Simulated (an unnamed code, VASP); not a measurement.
# Al2O3 in two plane-wave programs, part 2 of 2

Aim: how closely do two programs agree when they are given the same cell, functional and k mesh? The cell is taken from a series of runs on this material, whose earlier steps may have relaxed, scaled, displaced or heated it; both programs get it as it stands.

VASP 6.6.1 and the unnamed code.

So far: Set-up; the unnamed code: relaxation of cell and atoms, PBEsol.

**3. VASP: relaxation of cell and atoms, PBEsol**

Level of this step: PBEsol; plane waves and PAW (Al, O) (VASP).

The same cell, functional, mesh and smearing now go to VASP, with its own data sets.

Lines of VASP's logs that name or quote its potential files are left out.

Contents of INCAR:

```
SYSTEM = Al2O3
PREC = Accurate
ENCUT = 600
EDIFF = 1E-07
NELM = 120
ISMEAR = -1
SIGMA = 0.02
LREAL = .FALSE.
ALGO = Normal
GGA = PS
NBANDS = 34
LORBIT = 11
LWAVE = .FALSE.
LCHARG = .FALSE.
ISIF = 3
IBRION = 2
NSW = 80
EDIFFG = -0.005
LASPH = .TRUE.
GGA_COMPAT = .FALSE.
NELMIN = 4
EFERMI = MIDGAP
KPAR = 2
```

Contents of POSCAR:

```
Al2O3
1.0
    2.3877080300      1.3785438700      4.2986497400
   -2.3877080300      1.3785438700      4.2986497400
    0.0000000000     -2.7570877400      4.2986497400
Al O
4 6
Direct
    0.8559600000      0.8559600000      0.8559600000
    0.6440400000      0.6440400000      0.6440400000
    0.1440400000      0.1440400000      0.1440400000
    0.3559600000      0.3559600000      0.3559600000
    0.0526000000      0.4474000000      0.7500000000
    0.7500000000      0.0526000000      0.4474000000
    0.4474000000      0.7500000000      0.0526000000
    0.9474000000      0.5526000000      0.2500000000
    0.2500000000      0.9474000000      0.5526000000
    0.5526000000      0.2500000000      0.9474000000
```

Contents of KPOINTS:

```
Automatic mesh
0
Gamma
7 7 7
0 0 0
```

PAW data sets: Al and O (PBE family, release 64).

Run with:

```sh
$ mpirun -np 2 vasp_std
```

Numbers of over 12 decimals in the logs are rounded to 6 here.

The program printed:

```text
[banner, memory and clock lines left out]
running    2 mpi-ranks, on    1 nodes
 distrk:  each k-point on    1 cores,    2 groups
 distr:  one band on    1 cores,    1 groups

 POSCAR found type information on POSCAR AlO
 POSCAR found :  2 types and      10 ions
|                                                                             |
|               ----> ADVICE to this user running VASP <----                  |
|                                                                             |
|     You enforced a specific xc type in the INCAR file but a different       |
|     [... a line on the potential file left out ...]
|     I HOPE YOU KNOW WHAT YOU ARE DOING!                                     |
|                                                                             |

 LDA part: xc-table for (Slater+PW92), standard interpolation
 POSCAR, INCAR and KPOINTS ok, starting setup
 FFT: planning ... GRIDC
 FFT: planning ... GRID_SOFT
 FFT: planning ... GRID
 WAVECAR not read
 entering main loop
       N       E                     dE             d eps       ncg     rms          rms(c)
DAV:   1     0.246106684730E+03    0.24611E+03   -0.27541E+04  2992   0.151E+03
DAV:   2    -0.718289155076E+02   -0.31794E+03   -0.30628E+03  3870   0.306E+02
DAV:   3    -0.858845989056E+02   -0.14056E+02   -0.14001E+02  3832   0.654E+01
DAV:   4    -0.859964074484E+02   -0.11181E+00   -0.11174E+00  3688   0.667E+00
DAV:   5    -0.859977167898E+02   -0.13093E-02   -0.13090E-02  3814   0.728E-01    0.166E+01
DAV:   6    -0.786752109375E+02    0.73225E+01   -0.26201E+01  3594   0.273E+01    0.606E+00
DAV:   7    -0.786274307255E+02    0.47780E-01   -0.71534E-01  3640   0.428E+00    0.324E+00
DAV:   8    -0.785949114277E+02    0.32519E-01   -0.72459E-02  3684   0.215E+00    0.632E-01
DAV:   9    -0.785941209530E+02    0.79047E-03   -0.15374E-02  3864   0.655E-01    0.324E-01
DAV:  10    -0.785944061163E+02   -0.28516E-03   -0.45647E-04  3466   0.131E-01    0.587E-02
DAV:  11    -0.785943734207E+02    0.32696E-04   -0.22214E-04  3742   0.844E-02    0.248E-02
DAV:  12    -0.785943742048E+02   -0.78410E-06   -0.90387E-06  3644   0.186E-02    0.516E-03
DAV:  13    -0.785943735922E+02    0.61261E-06   -0.24313E-06  3710   0.863E-03    0.892E-04
DAV:  14    -0.785943734909E+02    0.10133E-06   -0.64506E-08  2296   0.168E-03    0.440E-04
DAV:  15    -0.785943735310E+02   -0.40094E-07   -0.66790E-09  1860   0.565E-04
   1 F= -.78594374E+02 E0= -.78594374E+02  d E =-.785944E+02
[...]
2 F= -.78661966E+02 E0= -.78661966E+02  d E =-.675924E-01
[...]
3 F= -.78661974E+02 E0= -.78661974E+02  d E =-.676004E-01
[...]
4 F= -.78678160E+02 E0= -.78678160E+02  d E =-.161861E-01
[...]
5 F= -.78678601E+02 E0= -.78678601E+02  d E =-.166271E-01
[...]
6 F= -.78680206E+02 E0= -.78680206E+02  d E =-.160465E-02
 trial-energy change:   -0.001605  1 .order   -0.001612   -0.003692    0.000469
 step:   0.8634(harm=  0.8644)  dis= 0.00088  next Energy=   -78.680232 (dE=-0.163E-02)
 bond charge predicted
       N       E                     dE             d eps       ncg     rms          rms(c)
DAV:   1    -0.786802787015E+02   -0.72933E-04   -0.35974E-03  3072   0.382E-01    0.476E-02
DAV:   2    -0.786802446126E+02    0.34089E-04   -0.74207E-05  3858   0.531E-02    0.233E-02
DAV:   3    -0.786802338315E+02    0.10781E-04   -0.14271E-05  3782   0.235E-02    0.705E-03
DAV:   4    -0.786802326884E+02    0.11431E-05   -0.34003E-06  3724   0.113E-02    0.175E-03
DAV:   5    -0.786802326910E+02   -0.25875E-08   -0.37866E-07  3180   0.340E-03
   7 F= -.78680233E+02 E0= -.78680233E+02  d E =-.163160E-02
 curvature:  -0.47 expect dE=-0.250E-05 dE for cont linesearch -0.409E-10
 trial: gam= 0.00172 g(F)=  0.343E-05 g(S)=  0.186E-05 ort =-0.599E-06 (trialstep = 0.952E+00)
 search vector abs. value=  0.530E-05
 reached required accuracy - stopping structural energy minimisation
```

From OUTCAR (step 3):

```text
ion  position               nearest neighbor table
   1  0.856  0.856  0.856-   9 1.84   8 1.84  10 1.84   7 1.99   6 1.99   5 1.99   2 2.73   3 2.82
                             3 2.82   3 2.82   2 3.17   2 3.17   2 3.17
   2  0.644  0.644  0.644-  10 1.84   8 1.84   9 1.84   6 1.99   7 1.99   5 1.99   1 2.73   4 2.82
                             4 2.82   4 2.82   1 3.17   1 3.17   1 3.17
   3  0.144  0.144  0.144-   6 1.84   5 1.84   7 1.84  10 1.99   9 1.99   8 1.99   4 2.73   1 2.82
                             1 2.82   1 2.82   4 3.17   4 3.17   4 3.17
   4  0.356  0.356  0.356-   7 1.84   5 1.84   6 1.84   9 1.99  10 1.99   8 1.99   3 2.73   2 2.82
                             2 2.82   2 2.82   3 3.17   3 3.17   3 3.17
   5  0.053  0.447  0.750-   3 1.84   4 1.84   1 1.99   2 1.99
   6  0.750  0.053  0.447-   3 1.84   4 1.84   2 1.99   1 1.99
   7  0.447  0.750  0.053-   4 1.84   3 1.84   1 1.99   2 1.99
   8  0.947  0.553  0.250-   1 1.84   2 1.84   3 1.99   4 1.99
   9  0.250  0.947  0.553-   1 1.84   2 1.84   4 1.99   3 1.99
  10  0.553  0.250  0.947-   2 1.84   1 1.84   3 1.99   4 1.99

  LATTYP: Found a trigonal (rhomboedric) cell.
 ALAT       =     5.1068505388
 COS(alpha) =     0.5627939728

 Subroutine GETGRP returns: Found 12 space group operations
 (whereof  6 operations were pure point group operations)

The static configuration has the point symmetry S_6 .
 The point group associated with its full space group is D_3d.

 Found     44 irreducible k-points:

   k-points           NKPTS =     44   k-points in BZ     NKDIM =     44   number of bands    NBANDS=     34

   dimension x,y,z NGX =    42 NGY =   42 NGZ =   42
   dimension x,y,z NGXF=    84 NGYF=   84 NGZF=   84

   ENCUT  =  600.0 eV  44.10 Ry    6.64 a.u.  10.20 10.20 10.20*2*pi/ulx,y,z

   NELECT =      48.0000    total number of electrons

 k-points in reciprocal lattice and weights: Automatic mesh
   0.00000000  0.00000000  0.00000000       0.003
   0.14285714 -0.00000000  0.00000000       0.017
   0.28571429 -0.00000000 -0.00000000       0.017
   0.42857143 -0.00000000 -0.00000000       0.017
   0.14285714  0.14285714  0.00000000       0.017
   0.28571429  0.14285714 -0.00000000       0.035
   0.42857143  0.14285714 -0.00000000       0.035
  -0.42857143  0.14285714  0.00000000       0.035
  -0.28571429  0.14285714 -0.00000000       0.035
[...]
0.42857143  0.42857143  0.42857143       0.006
  -0.42857143  0.42857143  0.42857143       0.017

 average (electrostatic) potential at core
       1 -71.2051       2 -71.2051       3 -71.2051       4 -71.2051       5 -67.0910
       6 -67.0910       7 -67.0910       8 -67.0910       9 -67.0910      10 -67.0910

 E-fermi :   8.9861

 k-point     1 :       0.0000    0.0000    0.0000
  band No.  band energies     occupation
    ...
     20       5.4611      2.00000
     21       5.4611      2.00000
     22       5.9200      2.00000
     23       5.9200      2.00000
     24       5.9609      2.00000
     25      12.0113      0.00000
     26      14.8738      0.00000
     27      16.5651      0.00000
     28      17.3143      0.00000
     29      17.3143      0.00000
    ...

 k-point     2 :       0.1429   -0.0000    0.0000
  band No.  band energies     occupation
    ...
     20       5.2072      2.00000
     21       5.3006      2.00000
     22       5.6546      2.00000
     23       5.8946      2.00000
     24       5.9244      2.00000
     25      12.4923      0.00000
     26      15.2588      0.00000
     27      16.2019      0.00000
     28      17.0475      0.00000
     29      17.1090      0.00000
    ...

 k-point     3 :       0.2857   -0.0000   -0.0000
  band No.  band energies     occupation
    ...
     20       4.6017      2.00000
     21       5.1592      2.00000
     22       5.4736      2.00000
     23       5.7756      2.00000
     24       5.8195      2.00000
     25      13.5626      0.00000
     26      15.7426      0.00000
     27      16.0206      0.00000
     28      16.3879      0.00000
     29      16.6237      0.00000
    ...

  Total        0.0121417      0.0121417      0.0095329      0.0000000     -0.0000000      0.0000000
  in kB        0.2274235      0.2274235      0.1785594      0.0000000     -0.0000000      0.0000000
  external PRESSURE =       0.2111355 kB  Pullay stress =       0.0000000 kB

  energy-cutoff  :      600.00
  volume of cell :       85.54
      direct lattice vectors                 reciprocal lattice vectors
     2.386358921  1.377764961  4.336021195     0.209524224  0.120968867  0.076875393
    -2.386358921  1.377764961  4.336021195    -0.209524224  0.120968867  0.076875393
    -0.000000000 -2.755529923  4.336021195     0.000000000 -0.241937734  0.076875393

 POSITION                                       TOTAL-FORCE (eV/Angst)
 -----------------------------------------------------------------------------------
     -0.00000      0.00000     11.08407        -0.000000     -0.000000     -0.003397
     -0.00000      0.00000      8.42803        -0.000000     -0.000000      0.003397
     -0.00000      0.00000      1.92400        -0.000000     -0.000000      0.003397
     -0.00000      0.00000      4.58003        -0.000000     -0.000000     -0.003397
     -0.92676     -1.37776      5.42003        -0.002036     -0.000000      0.000000
      1.65656     -0.11371      5.42003         0.001018     -0.001763      0.000000
     -0.72980      1.49148      5.42003         0.001018      0.001763      0.000000
      0.92676      1.37776      7.58804         0.002036     -0.000000      0.000000
     -1.65656      0.11371      7.58804        -0.001018      0.001763      0.000000
      0.72980     -1.49148      7.58804        -0.001018     -0.001763      0.000000
 -----------------------------------------------------------------------------------
    total drift:                               -0.000000      0.000000      0.000000

  FREE ENERGIE OF THE ION-ELECTRON SYSTEM (eV)
  ---------------------------------------------------
  free  energy   TOTEN  =       -78.6802326910 eV

  energy  without entropy=      -78.6802326910  energy(sigma->0) =      -78.68023269

 reached required accuracy - stopping structural energy minimisation

 total charge
# of ion       s       p       d       tot
------------------------------------------
    1        0.312   0.402   0.000   0.715
    2        0.312   0.402   0.000   0.715
    3        0.312   0.402   0.000   0.715
    4        0.312   0.402   0.000   0.715
    5        1.539   3.624   0.000   5.163
    6        1.539   3.624   0.000   5.163
    7        1.539   3.624   0.000   5.163
    8        1.539   3.624   0.000   5.163
    9        1.539   3.624   0.000   5.163
   10        1.539   3.624   0.000   5.163
--------------------------------------------------
tot         10.483  23.355   0.000  33.837

[... 3 further parts left out ...]
```

CONTCAR:

```
Al2O3
   1.00000000000000
     2.3863589207493550    1.3777649614186798    4.3360211948892946
    -2.3863589207493550    1.3777649614186798    4.3360211948892946
    -0.0000000000000000   -2.7555299228373595    4.3360211948892946
  Al              O
     4     6
Direct
     0.8520918955016673    0.8520918955016673    0.8520918955016673
     0.6479081044983327    0.6479081044983327    0.6479081044983327
     0.1479081044983326    0.1479081044983326    0.1479081044983326
     0.3520918955016674    0.3520918955016674    0.3520918955016674
     0.0558218497316798    0.4441781502683202    0.7500000000000000
     0.7500000000000121    0.0558218497316919    0.4441781502682959
     0.4441781502683080    0.7499999999999879    0.0558218497317041
     0.9441781502683202    0.5558218497316798    0.2500000000000000
     0.2499999999999878    0.9441781502683081    0.5558218497317041
     0.5558218497316919    0.2500000000000122    0.9441781502682959
```

The run keeps the 12 symmetry operations of its start, so it cannot find a distortion of lower symmetry.

**4. Differences**

Known differences besides the potentials themselves: the unnamed code makes its cores anew for this functional, VASP keeps those of its PBE data sets; the unnamed code adds a Pulay correction to the stress that steers its cell, VASP none. Total energies have different zeros and are not compared.

The two programs side by side:

```
                                         quantity  unnamed  VASP  difference
                                      volume (Å³)   85.59  85.54     +0.06 %
edge a after relaxation, in the typed setting (Å)   5.139  5.138     +0.03 %
```

**5. What came out**

```
difference in volume (relaxation of cell and atoms, PBEsol) : 0.059 %
```

**Reading.** The difference in volume is 0.059 % (relaxation of cell and atoms, PBEsol), within the 1.2 % picked in this series as the mark of a large difference, as far as the stopping tolerances let one tell. How closely two codes agree says nothing of how well the functional describes the real material.

[Lines on the potential files, build, host, timing and source positions are cut from VASP's logs without a mark.]

[Logs are printed without paths, hosts, clocks, repeated set-up lines and the standing remarks that a program may print on its own settings, such as how far it seeks lower states.]

[Hosts, paths, dates, database ids (printed as entryN), source tags and the programs' standing remarks are cut or masked in the printed files.]

[VASP runs that did not converge can be left out without a line of their own.]
